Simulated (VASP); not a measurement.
Method: PBEsol GGA, VASP's PBE PAW potentials (set 64) (plane waves; VASP 6.6.1).

Input for VASP

### KPOINTS
```
k-points along high-symmetry lines
12
Line-mode
Reciprocal
  0.000000   0.000000   0.000000 ! GAMMA
  0.000000   0.000000  -0.500000 ! T

  0.000000   0.000000  -0.500000 ! T
 -0.328125   0.328125  -0.500000 ! H_2

 -0.343750   0.328125  -0.187500 ! H_0
  0.000000   0.500000   0.500000 ! L

  0.000000   0.500000   0.500000 ! L
  0.000000   0.000000   0.000000 ! GAMMA

  0.000000   0.000000   0.000000 ! GAMMA
 -0.335938   0.335938   0.000000 ! S_0

 -0.335937   0.328125  -0.343750 ! S_2
 -0.500000   0.000000  -1.000000 ! F

 -0.500000   0.000000  -1.000000 ! F
  0.000000   0.000000   0.000000 ! GAMMA
```

**POSCAR**
```
Cd3MgO4
9.2438870
  0.0000000000   0.2469529272   0.2469529272
  0.2469529272   0.0000000000   0.2469529272
  0.9999999936   0.9999999936  -0.0121882850
Mg O Cd
1 4 3
Direct
  0.0000000000   0.0000000000   0.0000000000
  0.5274344490   0.5274344490   0.1044241632
  0.5076484721   0.5076484721   0.3692636460
  0.4923515279   0.4923515279   0.6307363540
  0.4725655510   0.4725655510   0.8955758368
  0.0150075681   0.0150075681   0.2387443239
  0.0000000000   0.0000000000   0.5000000000
  0.9849924319   0.9849924319   0.7612556761
```

INCAR:
```
ICHARG=11   ! fixed density
ALGO=Normal   ! blocked Davidson
GGA=PS   ! PBEsol
ENCUT=520
PREC=Accurate
SIGMA=0.05
LASPH=.TRUE.   ! aspherical one-centre terms
LREAL=.FALSE.   ! projection in real space or not
LWAVE=.FALSE.
LMAXMIX=4   ! l cut-off of mixed one-centre charges
NELM=100   ! most electronic steps
LORBIT=11
SYSTEM=Cd3MgO4
EDIFF=1E-7
LCHARG=.FALSE.
ISMEAR=0   ! Gaussian
```

POTCAR, in this order: Mg O Cd (PBE.64 set). Program: vasp_std. Read from the step before: CHGCAR.

What VASP printed:

File OSZICAR:
```
       N       E                     dE             d eps       ncg     rms          rms(c)
DAV:   1     0.530084429137E+03    0.53008E+03   -0.34166E+04  6376   0.169E+03
DAV:   2    -0.145959982145E+01   -0.53154E+03   -0.51198E+03  7057   0.443E+02
DAV:   3    -0.354385491727E+02   -0.33979E+02   -0.33444E+02  7050   0.115E+02
DAV:   4    -0.358657125931E+02   -0.42716E+00   -0.42635E+00  6943   0.126E+01
DAV:   5    -0.358700130063E+02   -0.43004E-02   -0.42998E-02  7093   0.100E+00
DAV:   6    -0.358700817352E+02   -0.68729E-04   -0.68727E-04  7062   0.102E-01
DAV:   7    -0.358700832759E+02   -0.15407E-05   -0.15409E-05  6818   0.117E-02
DAV:   8    -0.358700833060E+02   -0.30083E-07   -0.30042E-07  5250   0.151E-03
   1 F= -.35870083E+02 E0= -.35870079E+02  d E =-.821426E-05
```

File OUTCAR:
```
 val. band max:        2.1420657916   @ k =   0.0000   0.0000  -0.5000

 cond. band min:       2.3927760665   @ k =   0.0000   0.0000   0.0000



 k-point     1 :       0.0000    0.0000    0.0000
  band No.  band energies     occupation
      1     -15.1568      2.00000
      2     -14.7784      2.00000
      3     -14.7205      2.00000
      4     -14.1196      2.00000
      5      -5.4181      2.00000
      6      -4.9287      2.00000
      7      -4.9287      2.00000
      8      -4.8822      2.00000
      9      -4.6800      2.00000
     10      -4.6800      2.00000
     11      -4.6478      2.00000
     12      -4.4740      2.00000
     13      -4.4740      2.00000
     14      -4.1575      2.00000
     15      -4.1574      2.00000
     16      -4.1080      2.00000
     17      -4.1079      2.00000
     18      -3.9649      2.00000
     19      -3.9649      2.00000
     20      -2.0023      2.00000
     21      -1.4109      2.00000
     22      -1.2289      2.00000
     23       0.9548      2.00000
     24       1.0284      2.00000
     25       1.0284      2.00000
     26       1.0962      2.00000
     27       1.0962      2.00000
     28       1.7767      2.00000
     29       1.7767      2.00000
     30       2.0838      2.00000
     31       2.0838      2.00000
     32       2.3928      0.00061
     33       5.1636      0.00000
     34       5.7254      0.00000
     35       7.2517      0.00000
     36      10.1867      0.00000
     37      12.4935      0.00000

 k-point     2 :       0.0000    0.0000   -0.0455
  band No.  band energies     occupation
      1     -15.1559      2.00000
      2     -14.7899      2.00000
      3     -14.7092      2.00000
      4     -14.1203      2.00000
      5      -5.4169      2.00000
      6      -4.9286      2.00000
      7      -4.9286      2.00000
      8      -4.8848      2.00000
      9      -4.6801      2.00000
     10      -4.6801      2.00000
     11      -4.6465      2.00000
     12      -4.4740      2.00000
...
```

The density is held fixed in this step, so its total energy and stress have no physical meaning.

The structure was generated: Cd3MgO4 was put into an ordered model structure (R-3m), which need not be its known phase. It was relaxed first.
